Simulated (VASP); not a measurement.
VASP runs on Mn₃GaN (space group Pm-3m) share one base input (LDA (Ceperley-Alder, Perdew-Zunger), plane waves, VASP's LDA PAW potentials (set 64)) and change the settings named in each case.

File KPOINTS:
```
Automatic mesh
0
Gamma
7 7 7
0 0 0
```

**INCAR**
```
ALGO  =  Normal
EDIFF  =  1E-6
ENCUT  =  400
ISIF  =  2
ISMEAR  =  -1
ISPIN  =  2
LASPH  =  .TRUE.
LCHARG  =  .FALSE.
LMAXMIX  =  4
LORBIT  =  11
LREAL  =  .FALSE.
LWAVE  =  .FALSE.
MAGMOM  =  0.0 3*4.0 0.0
NELM  =  100
PREC  =  Accurate
SIGMA  =  0.1
SYSTEM  =  Mn3GaN
```

### POSCAR
```
Mn3GaN
1
    3.8348520000     0.0000000000     0.0000000000
    0.0000000000     3.8348520000     0.0000000000
    0.0000000000     0.0000000000     3.8348520000
Ga Mn N
1 3 1
Direct
  0.0000000000   0.0000000000   0.0000000000
  0.0000000000   0.5000000000   0.5000000000
  0.5000000000   0.0000000000   0.5000000000
  0.5000000000   0.5000000000   0.0000000000
  0.5000000000   0.5000000000   0.5000000000
```

POTCAR, in this order: Ga_d Mn_pv N (LDA.64 set). Program: vasp_std.

| change | E(σ→0) (eV/atom) | pressure (GPa) | moment (μB) | −TS (eV) |
|---|---|---|---|---|
| base run | -8.9358 | -26.73 | 3.02 | -0.1413 |
| GGA = PS, POTCAR Ga_d Mn_pv N (PBE.64 set) | -8.5606 | -20.07 | 3.39 | -0.1382 |
| GGA_COMPAT = .FALSE., ISPIN removed, LNONCOLLINEAR = .TRUE., LSORBIT = .TRUE., MAGMOM = 0.0 0.0 0.0 0.0 0.0 4.0 0.0 0.0 4.0 0.0 0.0 4.0 0.0 0.0 0.0, program vasp_ncl | -8.9458 | -26.60 | - | -0.1418 |
| KPOINTS 2×2×2 Γ-centred mesh | -8.8198 | -21.61 | 4.29 | -0.2321 |
| LDAU = .TRUE., LDAUJ = 0 0 0, LDAUL = -1 2 -1, LDAUTYPE = 2, LDAUU = 0 1.0 0 | -8.2526 | -22.32 | 4.53 | -0.1638 |
 Energies of different potentials or functionals have different zeros.  At 400 eV the pressure can carry a Pulay error.

Left out are runs that ran out of time, are held back, or changed the cell or the kind of run, fixed moments of cells without a moment, rows past the twelfth, gaps on odd meshes, pressures of charged cells and columns that move by less than the noise.

The structure comes from a measured Mn3GaN entry of the Crystallography Open Database, whose conditions weren't checked. All runs start from parallel Mn moments, not from the noncollinear triangular antiferromagnetic order that Mn₃GaN has at low temperature, so the energies, pressures and moments aren't those of its magnetic ground state. The cell was not relaxed at this level, its lattice was scaled by up to 2.5 %.
